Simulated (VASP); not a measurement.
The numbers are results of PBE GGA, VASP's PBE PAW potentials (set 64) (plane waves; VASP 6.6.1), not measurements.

VASP ran on this input.

**KPOINTS**
```
Automatic mesh
0
Gamma
16 16 16
0 0 0
```

File POSCAR:
```
Fe
1
   -1.4049156502     1.4155321413     1.4049156502
    1.4261486324    -1.4155321413     1.4261486324
    1.4049156502     1.4155321413    -1.4049156502
Fe
1
Direct
  0.0000000000   0.0000000000   0.0000000000
```

INCAR:
```
SYSTEM = Fe
PREC = Accurate
ENCUT = 480
EDIFF = 1E-7
NELM = 100
ALGO = Normal
LREAL = .FALSE.
LASPH = .TRUE.
ISMEAR = 1
SIGMA = 0.1
GGA = PE
LMAXMIX = 4
ISPIN = 2
MAGMOM = 2.2
LORBIT = 10
LWAVE = .FALSE.
LCHARG = .FALSE.
ISIF = 2
```

POTCAR, in this order: Fe (PBE.64 set). Program: vasp_std.

Output

File OSZICAR:
```
       N       E                     dE             d eps       ncg     rms          rms(c)
DAV:   1     0.143290886391E+02    0.14329E+02   -0.39311E+03 23431   0.102E+03
DAV:   2    -0.899034267388E+01   -0.23319E+02   -0.21896E+02 22531   0.125E+02
DAV:   3    -0.927857883933E+01   -0.28824E+00   -0.28741E+00 24953   0.191E+01
DAV:   4    -0.927989848875E+01   -0.13196E-02   -0.13195E-02 24484   0.119E+00
DAV:   5    -0.927991053652E+01   -0.12048E-04   -0.12047E-04 24131   0.101E-01    0.114E+01
DAV:   6    -0.832289260452E+01    0.95702E+00   -0.13253E+01 23674   0.583E+01    0.547E+00
DAV:   7    -0.825079666793E+01    0.72096E-01   -0.83669E-01 23606   0.142E+01    0.324E+00
DAV:   8    -0.824540892769E+01    0.53877E-02   -0.85537E-03 27649   0.791E-01    0.148E+00
DAV:   9    -0.823938353598E+01    0.60254E-02   -0.10219E-02 28318   0.884E-01    0.400E-01
DAV:  10    -0.823926840366E+01    0.11513E-03   -0.38223E-04 23329   0.327E-01    0.113E-01
DAV:  11    -0.823932304989E+01   -0.54646E-04   -0.34767E-04 25102   0.240E-01    0.405E-02
DAV:  12    -0.823932791436E+01   -0.48645E-05   -0.11176E-05 22975   0.528E-02    0.822E-03
DAV:  13    -0.823932783155E+01    0.82809E-07   -0.42176E-07 23438   0.937E-03
   1 F= -.82393278E+01 E0= -.82393306E+01  d E =0.817107E-05  mag=     2.2155
```

OUTCAR:
```
------------------------ aborting loop because EDIFF is reached ----------------------------------------
  FORCE on cell =-STRESS in cart. coord.  units (eV):
  Direction    XX          YY          ZZ          XY          YZ          ZX
  --------------------------------------------------------------------------------------
  Total        0.0353847      0.0376875      0.0353847      0.0000000     -0.0000000     -0.1075854
  in kB        4.9972525      5.3224758      4.9972525      0.0000000     -0.0000000    -15.1939028
  external PRESSURE =       5.1056603 kB  Pullay stress =       0.0000000 kB
  volume of cell :       11.34
      direct lattice vectors                 reciprocal lattice vectors
    -1.404915650  1.415532141  1.404915650    -0.002649329  0.353224053  0.353243923
     1.426148632 -1.415532141  1.426148632     0.350594593  0.000000000  0.350594593
     1.404915650  1.415532141 -1.404915650     0.353243923  0.353224053 -0.002649329
 POSITION                                       TOTAL-FORCE (eV/Angst)
 -----------------------------------------------------------------------------------
      0.00000      0.00000      0.00000        -0.000000      0.000000     -0.000000
 -----------------------------------------------------------------------------------
    total drift:                                0.000000      0.000000      0.000000
  FREE ENERGIE OF THE ION-ELECTRON SYSTEM (eV)
  ---------------------------------------------------
  free  energy   TOTEN  =        -8.2393278315 eV

  energy  without entropy=       -8.2393360026  energy(sigma->0) =       -8.23933056

 total charge

# of ion       s       p       d       tot
------------------------------------------
    1        0.488   0.542   6.242   7.272

 magnetization (x)

# of ion       s       p       d       tot
------------------------------------------
    1       -0.013  -0.054   2.279   2.212
```
(Selected blocks of OUTCAR.)

The compound is Fe in the bcc structure. This cell was strained or had an atom moved on purpose.
